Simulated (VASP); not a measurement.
These are r2SCAN meta-GGA, VASP's PBE PAW potentials (set 64) (plane waves; VASP 6.6.1) values and carry that method's errors.

A VASP calculation is set up with these files.

POSCAR:
```
As
1
    3.0158557006    -1.7436528004    -0.1227424245
    3.0158557006     1.7436528004    -0.1227424245
    2.1251389913     0.0000000000     2.7630090340
As
2
Direct
  0.2498868676   0.2498868676   0.2498868928
  0.7501131324   0.7501131324   0.7501131072
```

### INCAR
```
! general
SYSTEM  = As
PREC    = Accurate
ENCUT   = 500
LREAL   = F
LASPH   = T   ! aspherical one-centre terms

! electronic loop
EDIFF   = 1E-6
NELM    = 100   ! most electronic steps
ALGO    = Normal   ! blocked Davidson
LMAXMIX = 4   ! l cut-off of mixed one-centre charges
LMIXTAU = T

! smearing
ISMEAR  = 1
SIGMA   = 0.1   ! width (eV)

! functional
METAGGA = R2SCAN

! ions
IBRION  = 2
NSW     = 40
ISIF    = 3   ! ions, shape and volume
EDIFFG  = -0.02   ! ionic stop
PSTRESS = 450   ! kbar

! output
LWAVE   = F
LCHARG  = F
```

### KPOINTS
```
Regular mesh
0
gamma
  13 13 13
0 0 0
```

POTCAR, in this order: As (PBE.64 set). Program: vasp_std.

Output

**OUTCAR**
```
 ion  position               nearest neighbor table
   1  0.250  0.250  0.250-   2 2.46   2 2.46   2 2.46   2 2.47   2 2.47   2 2.47
   2  0.750  0.750  0.750-   1 2.46   1 2.46   1 2.46   1 2.47   1 2.47   1 2.47
  LATTYP: Found a base centered monoclinic cell.
 ALAT       =     6.0367048328
 B/A-ratio  =     0.5776836366
 C/A-ratio  =     0.5774255088
 COS(beta)  =    -0.5769271620
 Subroutine PRICEL returns:
 Original cell was already a primitive cell.
 Subroutine GETGRP returns: Found  4 space group operations
The static configuration has the point symmetry C_2h.
The dynamic configuration has the point symmetry C_2h.
 Subroutine INISYM returns: Found  4 space group operations
 Subroutine IBZKPT returns following result:
 Found    595 irreducible k-points:

 Following reciprocal coordinates:
            Coordinates               Weight
  0.000000  0.000000  0.000000      1.000000
  0.076923  0.000000  0.000000      4.000000
  0.153846  0.000000  0.000000      4.000000
  0.230769 -0.000000  0.000000      4.000000
  0.307692  0.000000  0.000000      4.000000
  0.384615 -0.000000  0.000000      4.000000
  0.461538  0.000000 -0.000000      4.000000
  0.076923  0.076923  0.000000      2.000000
  0.153846  0.076923  0.000000      4.000000
  0.230769  0.076923  0.000000      4.000000
  0.307692  0.076923  0.000000      4.000000
  0.384615  0.076923 -0.000000      4.000000
  0.461538  0.076923  0.000000      4.000000
 -0.461538  0.076923  0.000000      4.000000
 -0.384615  0.076923  0.000000      4.000000
 -0.307692  0.076923 -0.000000      4.000000
 -0.230769  0.076923 -0.000000      4.000000
 -0.153846  0.076923  0.000000      4.000000
 -0.076923  0.076923  0.000000      2.000000
  0.153846  0.153846  0.000000      2.000000
  0.230769  0.153846  0.000000      4.000000
...
```

### OSZICAR
```
       N       E                     dE             d eps       ncg     rms          rms(c)
DAV:   1     0.105201568748E+02    0.10520E+02   -0.47836E+03 10742   0.973E+02
DAV:   2    -0.283140797968E+02   -0.38834E+02   -0.37555E+02 15911   0.135E+02
DAV:   3    -0.293430514150E+02   -0.10290E+01   -0.10213E+01 12717   0.253E+01
DAV:   4    -0.293470059849E+02   -0.39546E-02   -0.39491E-02 14758   0.151E+00
DAV:   5    -0.293470135132E+02   -0.75283E-05   -0.75256E-05 12851   0.439E-02    0.540E+00
DAV:   6    -0.279045221656E+02    0.14425E+01   -0.35102E-01 11018   0.528E+00    0.348E+00
DAV:   7    -0.288144307078E+02   -0.90991E+00   -0.29148E-01 10825   0.492E+00    0.641E-01
DAV:   8    -0.280481722059E+02    0.76626E+00   -0.26498E-01 10777   0.487E+00    0.237E-01
DAV:   9    -0.280072677333E+02    0.40904E-01   -0.48597E-03 12931   0.711E-01    0.363E-01
DAV:  10    -0.280595591352E+02   -0.52291E-01   -0.94114E-03 10945   0.108E+00    0.706E-02
DAV:  11    -0.280630458912E+02   -0.34868E-02   -0.20950E-03 11364   0.468E-01    0.627E-02
DAV:  12    -0.280630724765E+02   -0.26585E-04   -0.70600E-05 14027   0.706E-02    0.575E-02
DAV:  13    -0.280630788387E+02   -0.63622E-05   -0.11335E-04 11110   0.927E-02    0.115E-02
DAV:  14    -0.280631224377E+02   -0.43599E-04   -0.23878E-05 11258   0.459E-02    0.168E-02
DAV:  15    -0.280631270782E+02   -0.46404E-05   -0.18625E-06 10773   0.149E-02    0.156E-02
DAV:  16    -0.280631255391E+02    0.15390E-05   -0.13211E-06 10574   0.116E-02    0.196E-03
DAV:  17    -0.280631256466E+02   -0.10753E-06   -0.77038E-08  5645   0.383E-03
   1 F= -.19645857E+02 E0= -.19645798E+02  d E =-.196459E+02
```

### OUTCAR
```
------------------------ aborting loop because EDIFF is reached ----------------------------------------
  FORCE on cell =-STRESS in cart. coord.  units (eV):
  Direction    XX          YY          ZZ          XY          YZ          ZX
  --------------------------------------------------------------------------------------
  Total        8.4339438      8.4235977      8.4243892      0.0000000      0.0000000      0.0040985
  in kB      450.8914850    450.3383668    450.3806864      0.0000000      0.0000000      0.2191123
  external PRESSURE =       0.5368461 kB  Pullay stress =     450.0000000 kB
  volume of cell :       29.97
      direct lattice vectors                 reciprocal lattice vectors
     3.015855701 -1.743652800 -0.122742425     0.160758175 -0.286754335 -0.123645439
     3.015855701  1.743652800 -0.122742425     0.160758175  0.286754335 -0.123645439
     2.125138991  0.000000000  2.763009034     0.014282869  0.000000000  0.350938743
 POSITION                                       TOTAL-FORCE (eV/Angst)
 -----------------------------------------------------------------------------------
      2.03829      0.00000      0.62910         0.006354      0.000000      0.001961
      6.11856      0.00000      1.88843        -0.006354      0.000000     -0.001961
 -----------------------------------------------------------------------------------
    total drift:                                0.000000      0.000000      0.000000
  FREE ENERGIE OF THE ION-ELECTRON SYSTEM (eV)
  ---------------------------------------------------
  free  energy   TOTEN  =       -28.0631256466 eV

  energy  without entropy=      -28.0629468677  energy(sigma->0) =      -28.06306605
  enthalpy is  TOTEN    =       -19.6458571584 eV   P V=        8.4172684883

 reached required accuracy - stopping structural energy minimisation
```
(Selected blocks of OUTCAR.)

The crystal is As, set up in the a7 structure, which at this pressure has become practically simple cubic: each atom has six neighbours at 2.46 to 2.47 Å, and the atoms sit at almost exactly 0.25 and 0.75. It was relaxed first under an external pressure of 45 GPa.
